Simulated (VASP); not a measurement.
All values below come from r2SCAN+rVV10, VASP's PBE PAW potentials (set 64) (plane waves; VASP).

Input for VASP

File KPOINTS:
```
Automatic
0
gamma
12 12 7
```

POSCAR:
```
Tm
1.0
  1.7536767985  -3.0374573851   0.0000000000
  1.7536767985   3.0374573851   0.0000000000
  0.0000000000   0.0000000000   5.4439844190
Tm
2
Direct
  0.3333330000   0.6666670000   0.2500000000
  0.6666670000   0.3333330000   0.7500000000
```

INCAR:
```
! general
SYSTEM    =  Tm
PREC      =  Accurate
ENCUT     =  520
LREAL     =  F
LASPH     =  T

! electronic loop
EDIFF     =  1E-7
NELM      =  100
ALGO      =  Normal
LMAXMIX   =  6
LMIXTAU   =  T

! smearing
ISMEAR    =  1
SIGMA     =  0.1

! functional
METAGGA   =  R2SCAN
LUSE_VDW  =  T
BPARAM    =  11.95
CPARAM    =  0.0093

! ions
IBRION    =  2
NSW       =  30
ISIF      =  4
EDIFFG    =  -0.01

! output
LWAVE     =  F
LCHARG    =  F
```

POTCAR, in this order: Tm_3 (PBE.64 set). Program: vasp_std.

The resulting files:

OUTCAR:
```
 ion  position               nearest neighbor table
   1  0.333  0.667  0.250-   2 3.39   2 3.39   2 3.39   2 3.39   2 3.39   2 3.39
   2  0.667  0.333  0.750-   1 3.39   1 3.39   1 3.39   1 3.39   1 3.39   1 3.39
  LATTYP: Found a hexagonal cell.
 ALAT       =     3.5073536577
 C/A-ratio  =     1.5521629554
 Subroutine PRICEL returns:
 Original cell was already a primitive cell.
 Subroutine GETGRP returns: Found 24 space group operations
The static configuration has the point symmetry D_3d.
 The point group associated with its full space group is D_6h.
The dynamic configuration has the point symmetry D_3d.
 Subroutine INISYM returns: Found 24 space group operations
 Subroutine IBZKPT returns following result:
 Found     76 irreducible k-points:

 Following reciprocal coordinates:
            Coordinates               Weight
  0.000000  0.000000  0.000000      1.000000
  0.083333  0.000000  0.000000      6.000000
  0.166667  0.000000  0.000000      6.000000
  0.250000  0.000000  0.000000      6.000000
  0.333333  0.000000  0.000000      6.000000
  0.416667  0.000000  0.000000      6.000000
  0.500000  0.000000  0.000000      3.000000
...
```

OSZICAR:
```
       N       E                     dE             d eps       ncg     rms          rms(c)
DAV:   1     0.793046915837E+01    0.79305E+01   -0.89066E+03  2000   0.137E+03
DAV:   2    -0.666772278695E+02   -0.74608E+02   -0.73691E+02  2012   0.419E+02
DAV:   3    -0.712239049361E+02   -0.45467E+01   -0.42047E+01  3217   0.637E+01
DAV:   4    -0.713436511255E+02   -0.11975E+00   -0.11788E+00  3139   0.865E+00
DAV:   5    -0.713447885704E+02   -0.11374E-02   -0.11372E-02  2727   0.771E-01    0.293E+01
DAV:   6    -0.699269467769E+02    0.14178E+01   -0.45779E-01  2315   0.964E+00    0.158E+01
DAV:   7    -0.686104266326E+02    0.13165E+01   -0.51719E-01  3104   0.800E+00    0.109E+00
DAV:   8    -0.698513166970E+02   -0.12409E+01   -0.49428E-01  2724   0.684E+00    0.286E+00
DAV:   9    -0.697417899350E+02    0.10953E+00   -0.71548E-02  2171   0.348E+00    0.792E-01
DAV:  10    -0.697448645015E+02   -0.30746E-02   -0.20746E-03  3132   0.614E-01    0.807E-01
DAV:  11    -0.697420963879E+02    0.27681E-02   -0.21656E-03  2186   0.538E-01    0.609E-01
DAV:  12    -0.697241719091E+02    0.17924E-01   -0.48894E-02  2006   0.239E+00    0.280E-01
DAV:  13    -0.697301753580E+02   -0.60034E-02   -0.20797E-03  2286   0.529E-01    0.153E-01
DAV:  14    -0.697391199548E+02   -0.89446E-02   -0.13058E-02  2016   0.125E+00    0.189E-01
DAV:  15    -0.697384657879E+02    0.65417E-03   -0.13128E-03  2134   0.374E-01    0.148E-01
DAV:  16    -0.697384153700E+02    0.50418E-04   -0.32775E-05  2499   0.571E-02    0.123E-01
DAV:  17    -0.697382190613E+02    0.19631E-03   -0.10590E-04  2900   0.120E-01    0.806E-02
DAV:  18    -0.697383127586E+02   -0.93697E-04   -0.73230E-05  3003   0.112E-01    0.197E-02
DAV:  19    -0.697383019807E+02    0.10778E-04   -0.42210E-06  2426   0.214E-02    0.240E-02
DAV:  20    -0.697382636732E+02    0.38308E-04   -0.12426E-05  2901   0.346E-02    0.306E-03
DAV:  21    -0.697382664082E+02   -0.27351E-05   -0.65637E-06  2066   0.277E-02    0.157E-02
DAV:  22    -0.697382680135E+02   -0.16052E-05   -0.49537E-07  2636   0.741E-03    0.805E-03
DAV:  23    -0.697382655703E+02    0.24432E-05   -0.27929E-07  2141   0.760E-03    0.214E-03
DAV:  24    -0.697382664635E+02   -0.89320E-06   -0.56666E-08  1118   0.300E-03    0.642E-04
DAV:  25    -0.697382658781E+02    0.58534E-06   -0.69497E-09  1108   0.172E-03    0.623E-04
DAV:  26    -0.697382658807E+02   -0.25896E-08   -0.26463E-09  1108   0.926E-04
   1 F= -.69738266E+02 E0= -.69737698E+02  d E =-.697383E+02
       N       E                     dE             d eps       ncg     rms          rms(c)
DAV:   1    -0.697387049313E+02   -0.43905E-03   -0.17037E-02  2011   0.106E+00    0.978E-02
DAV:   2    -0.697384914651E+02    0.21347E-03   -0.70816E-04  2982   0.338E-01    0.606E-02
DAV:   3    -0.697384484853E+02    0.42980E-04   -0.52525E-05  2942   0.945E-02    0.270E-02
DAV:   4    -0.697384338104E+02    0.14675E-04   -0.44791E-05  2688   0.621E-02    0.185E-02
DAV:   5    -0.697384378614E+02   -0.40510E-05   -0.88549E-06  2406   0.274E-02    0.997E-03
DAV:   6    -0.697384382603E+02   -0.39890E-06   -0.67405E-07  2859   0.891E-03    0.172E-03
DAV:   7    -0.697384383286E+02   -0.68248E-07   -0.16344E-07  1803   0.435E-03
   2 F= -.69738438E+02 E0= -.69737846E+02  d E =-.172448E-03
       N       E                     dE             d eps       ncg     rms          rms(c)
DAV:   1    -0.697385024195E+02   -0.64159E-04   -0.29128E-03  2021   0.439E-01    0.406E-02
DAV:   2    -0.697384667897E+02    0.35630E-04   -0.12187E-04  2964   0.140E-01    0.251E-02
DAV:   3    -0.697384589196E+02    0.78701E-05   -0.90930E-06  2916   0.391E-02    0.113E-02
DAV:   4    -0.697384562677E+02    0.26519E-05   -0.77274E-06  2680   0.259E-02    0.767E-03
DAV:   5    -0.697384571276E+02   -0.85992E-06   -0.15295E-06  2406   0.113E-02    0.427E-03
DAV:   6    -0.697384573713E+02   -0.24362E-06   -0.92185E-08  1216   0.371E-03    0.749E-04
DAV:   7    -0.697384572941E+02    0.77134E-07   -0.29276E-08  1023   0.273E-03
   3 F= -.69738457E+02 E0= -.69737852E+02  d E =-.191413E-03
```

OUTCAR:
```
------------------------ aborting loop because EDIFF is reached ----------------------------------------
  FORCE on cell =-STRESS in cart. coord.  units (eV):
  Direction    XX          YY          ZZ          XY          YZ          ZX
  --------------------------------------------------------------------------------------
  Total        0.6323330      0.6323330      0.6285995      0.0000000      0.0000000     -0.0000000
  in kB       17.4682661     17.4682670     17.3651275      0.0000000      0.0000000     -0.0000000
  external PRESSURE =      17.4338869 kB  Pullay stress =       0.0000000 kB
  volume of cell :       58.00
      direct lattice vectors                 reciprocal lattice vectors
     1.756206733 -3.041839363  0.000000000     0.284704523 -0.164374229  0.000000000
     1.756206733  3.041839363  0.000000000     0.284704523  0.164374229 -0.000000000
     0.000000000  0.000000000  5.428310858     0.000000000  0.000000000  0.184219369
 POSITION                                       TOTAL-FORCE (eV/Angst)
 -----------------------------------------------------------------------------------
      1.75621      1.01395      1.35708        -0.000000      0.000000      0.000000
      1.75621     -1.01395      4.07123         0.000000     -0.000000      0.000000
 -----------------------------------------------------------------------------------
    total drift:                               -0.000001      0.000069     -0.000011
  FREE ENERGIE OF THE ION-ELECTRON SYSTEM (eV)
  ---------------------------------------------------
  free  energy   TOTEN  =       -69.7384572941 eV

  energy  without entropy=      -69.7366426420  energy(sigma->0) =      -69.73785241

 reached required accuracy - stopping structural energy minimisation
```
(Selected blocks of OUTCAR.)

### CONTCAR
```
Tm
   1.00000000000000
     1.7562067326178725   -3.0418393628555913    0.0000000000000000
     1.7562067326178725    3.0418393628555913    0.0000000000000000
     0.0000000000000000    0.0000000000000000    5.4283108581349166
  Tm
     2
Direct
     0.3333330000000032    0.6666669999999968    0.2500000000000000
     0.6666669999999968    0.3333330000000032    0.7500000000000000
```

**OUTCAR**
```
 val. band max:        2.9823485474   @ k =   0.4167   0.0000   0.4286

 cond. band min:       3.0050259502   @ k =   0.3333   0.0833   0.4286


 Fermi energy:         2.9940279449

 k-point     1 :       0.0000    0.0000    0.0000
  band No.  band energies     occupation
      1     -23.6128      2.00000
      2     -23.0430      2.00000
      3     -23.0430      2.00000
      4     -22.9312      2.00000
      5     -22.9312      2.00000
      6     -22.8861      2.00000
      7      -3.0331      2.00000
      8       0.6201      2.00000
      9       3.9726     -0.00000
     10       5.2846      0.00000
     11       5.2846      0.00000
     12       5.8842      0.00000
     13       6.1410      0.00000

 k-point     2 :       0.0833    0.0000    0.0000
  band No.  band energies     occupation
      1     -23.5981      2.00000
      2     -23.0712      2.00000
      3     -23.0530      2.00000
      4     -22.9614      2.00000
      5     -22.9344      2.00000
      6     -22.8934      2.00000
      7      -2.8555      2.00000
      8       0.7900      2.00000
      9       3.8119     -0.00000
     10       4.8361     -0.00000
     11       5.4528      0.00000
     12       5.9077      0.00000
     13       6.2032      0.00000

 k-point     3 :       0.1667    0.0000    0.0000
  band No.  band energies     occupation
      1     -23.5558      2.00000
      2     -23.1489      2.00000
      3     -23.0793      2.00000
      4     -23.0415      2.00000
      5     -22.9441      2.00000
      6     -22.9154      2.00000
      7      -2.3446      2.00000
      8       1.2481      2.00000
      9       3.4032     -0.00000
     10       4.1118     -0.00000
     11       5.4036      0.00000
     12       5.8892      0.00000
     13       5.9496      0.00000

 k-point     4 :       0.2500    0.0000    0.0000
  band No.  band energies     occupation
      1     -23.4919      2.00000
      2     -23.2559      2.00000
      3     -23.1460      2.00000
...
```

The 4f electrons are frozen in the core of the lanthanide potential, so 4f levels and their magnetism are missing. Tm is a metal: the "val. band max" and "cond. band min" above are only the mesh's levels next to the Fermi energy, not the edges of a gap.

The crystal is elemental Tm in the hcp structure. This cell is one point of a volume scan, at 0.97 of the reference volume. Symmetry was kept, so distortions that lower it aren't found.
